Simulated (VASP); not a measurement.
Method: PBEsol GGA, VASP's PBE PAW potentials (set 64) (plane waves; VASP).

Input for VASP

### INCAR
```
SYSTEM=ZrO2(110) slab
PREC=Normal; ENCUT=450; LREAL=Auto
LASPH=.True.
EDIFF=1E-5; NELM=100; NELMIN=4
ALGO=Normal; LMAXMIX=4
ISMEAR=0; SIGMA=0.05
GGA=PS
IBRION=2; NSW=50; ISIF=2
EDIFFG=-0.03
LWAVE=.True.; LCHARG=.False.
DIPOL=0.5 0.5 0.5
LDIPOL=.True.; IDIPOL=3
```

File POSCAR:
```
ZrO2(110) slab
1.0
  3.5829763117   0.0000000000   0.0000000000
  0.0000000000   5.0670930126   0.0000000000
  0.0000000000   0.0000000000  25.6814220828
Zr O
6 12
Cartesian
  0.0000000000   0.0000000000   8.3619994373
  1.7914881558   2.5335465063  10.1534840789
  0.0000000000   0.0000000000  11.9449687206
  1.7914881558   2.5335465063  13.7364533622
  0.0000000000   0.0000000000  15.5279380039
  1.7914881558   2.5335465063  17.3194226455
  1.7914881558   1.2667732532   8.3619994373
  0.0000000000   1.2667732532  10.1534840789
  0.0000000000   3.8003197594  10.1534840789
  1.7914881558   3.8003197594   8.3619994373
  1.7914881558   1.2667732532  11.9449687206
  0.0000000000   1.2667732532  13.7364533622
  0.0000000000   3.8003197594  13.7364533622
  1.7914881558   3.8003197594  11.9449687206
  1.7914881558   1.2667732532  15.5279380039
  0.0000000000   1.2667732532  17.3194226455
  0.0000000000   3.8003197594  17.3194226455
  1.7914881558   3.8003197594  15.5279380039
```

KPOINTS:
```
K-points
0
G
6 4 1
```

POTCAR, in this order: Zr_sv O (PBE.64 set). Program: vasp_std.

### Question
What will the output report for the number of irreducible k-points (NKPTS), largest plane-wave count, number of space-group operations, FFT grid (NGX, NGY, NGZ)?

### Answer

```yaml
number of irreducible k-points (NKPTS): 12
largest_plane_wave_count: 10134
number_of_space_group_operations: 8
FFT grid (NGX, NGY, NGZ): 20 × 28 × 140
```

The cell is a thin slab with vacuum, built from ZrO2 (fluorite, the high-temperature cubic form, which is unstable at 0 K; the monoclinic form is the stable one): (110) face.
